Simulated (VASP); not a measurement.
Method: LDA (Ceperley-Alder, Perdew-Zunger), VASP's LDA PAW potentials (set 64) (plane waves; VASP).

The input files of a VASP run:

KPOINTS:
```
Automatic mesh
0
Gamma
9 9 9
0 0 0
```

### POSCAR
```
AgCl
1
    0.0000000000     2.5211905219     2.5211905219
    2.5211905219    -0.0000000000     2.5211905219
    2.5211905219     2.5211905219     0.0000000000
Ag Cl
1 1
Direct
  1.0000000000   0.0000000000   0.0000000000
  0.5000000000   0.5000000000   0.5000000000
```

**INCAR**
```
LREAL = .FALSE.   # projection in real space or not
LASPH = .TRUE.   # aspherical one-centre terms
ALGO = Normal
NSW = 40   # most ionic steps
ISIF = 3
PSTRESS = 200
LMAXMIX = 4
PREC = Accurate
ENCUT = 500
EDIFF = 1E-6   # SCF stop (eV)
SYSTEM = AgCl
LCHARG = .FALSE.
IBRION = 2
ISMEAR = 0   # Gaussian
EDIFFG = -0.02   # ionic stop
LWAVE = .FALSE.
NELM = 100
SIGMA = 0.05   # width (eV)
```

POTCAR, in this order: Ag Cl (LDA.64 set). Program: vasp_std.

What VASP printed:

**OSZICAR**
```
       N       E                     dE             d eps       ncg     rms          rms(c)
DAV:   1     0.102445741435E+03    0.10245E+03   -0.92551E+03   942   0.126E+03
DAV:   2    -0.309460919816E+01   -0.10554E+03   -0.97919E+02  1090   0.266E+02
DAV:   3    -0.661389522887E+01   -0.35193E+01   -0.35097E+01  1060   0.527E+01
DAV:   4    -0.663839680478E+01   -0.24502E-01   -0.24498E-01  1085   0.492E+00
DAV:   5    -0.663868435200E+01   -0.28755E-03   -0.28754E-03  1035   0.523E-01    0.147E+01
DAV:   6    -0.647390699606E+01    0.16478E+00   -0.35688E-01   970   0.915E+00    0.937E+00
DAV:   7    -0.646324554588E+01    0.10661E-01   -0.95306E-02   940   0.259E+00    0.247E+00
DAV:   8    -0.646077267576E+01    0.24729E-02   -0.40481E-03  1000   0.738E-01    0.313E-01
DAV:   9    -0.646060250547E+01    0.17017E-03   -0.11519E-03   990   0.326E-01    0.556E-02
DAV:  10    -0.646060444026E+01   -0.19348E-05   -0.93199E-06  1080   0.384E-02    0.225E-02
DAV:  11    -0.646060488663E+01   -0.44637E-06   -0.84163E-07   570   0.107E-02
   1 F= -.24596246E+01 E0= -.24596246E+01  d E =-.245962E+01
```

### OUTCAR
```
------------------------ aborting loop because EDIFF is reached ----------------------------------------
  FORCE on cell =-STRESS in cart. coord.  units (eV):
  Direction    XX          YY          ZZ          XY          YZ          ZX
  --------------------------------------------------------------------------------------
  Total        4.0042796      4.0042796      4.0042796     -0.0000000      0.0000000      0.0000000
  in kB      200.1649285    200.1649285    200.1649285     -0.0000000      0.0000000      0.0000000
  external PRESSURE =       0.1649285 kB  Pullay stress =     200.0000000 kB
  volume of cell :       32.05
      direct lattice vectors                 reciprocal lattice vectors
     0.000000000  2.521190522  2.521190522    -0.198319007  0.198319007  0.198319007
     2.521190522  0.000000000  2.521190522     0.198319007 -0.198319007  0.198319007
     2.521190522  2.521190522  0.000000000     0.198319007  0.198319007 -0.198319007
  FREE ENERGIE OF THE ION-ELECTRON SYSTEM (eV)
  ---------------------------------------------------
  free  energy   TOTEN  =        -6.4606048866 eV

  energy  without entropy=       -6.4606048866  energy(sigma->0) =       -6.46060489
  enthalpy is  TOTEN    =        -2.4596246487 eV   P V=        4.0009802380

 reached required accuracy - stopping structural energy minimisation
```
(Selected blocks of OUTCAR.)

### OUTCAR
```
 val. band max:        7.7953253424   @ k =   0.4444   0.0000   0.0000

 cond. band min:       8.7083187824   @ k =   0.0000   0.0000   0.0000


 Fermi energy:         8.0789326941

 k-point     1 :       0.0000    0.0000    0.0000
  band No.  band energies     occupation
      1      -9.5083      2.00000
      2       3.7637      2.00000
      3       3.7637      2.00000
      4       3.7637      2.00000
      5       3.8334      2.00000
      6       3.8334      2.00000
      7       4.2547      2.00000
      8       4.2547      2.00000
      9       4.2547      2.00000
     10       8.7083      0.00000
     11      18.5016      0.00000
     12      18.5016      0.00000
     13      18.5016      0.00000

 k-point     2 :       0.1111    0.0000    0.0000
  band No.  band energies     occupation
      1      -9.4073      2.00000
      2       3.0410      2.00000
      3       3.0410      2.00000
      4       3.0410      2.00000
      5       3.8508      2.00000
      6       3.8508      2.00000
      7       4.3597      2.00000
      8       5.1523      2.00000
      9       5.1523      2.00000
     10       9.4385      0.00000
     11      17.0622      0.00000
     12      18.2840      0.00000
     13      18.2840      0.00000

 k-point     3 :       0.2222    0.0000    0.0000
  band No.  band energies     occupation
      1      -9.1350      2.00000
      2       1.7309      2.00000
      3       2.2624      2.00000
      4       2.2624      2.00000
      5       4.0595      2.00000
      6       4.0595      2.00000
      7       4.5431      2.00000
      8       6.2395      2.00000
      9       6.2395      2.00000
     10      10.7507      0.00000
     11      15.5939      0.00000
     12      17.1097      0.00000
     13      17.1097      0.00000

 k-point     4 :       0.3333    0.0000    0.0000
  band No.  band energies     occupation
      1      -8.7895      2.00000
      2       0.5506      2.00000
      3       1.7141      2.00000
...
```

The compound is AgCl in the rock salt structure. It was relaxed first under an external pressure of 20 GPa. Real AgCl leaves the rock salt structure well below this pressure; here the cell's symmetry holds it, so this is a hypothetical compressed phase.
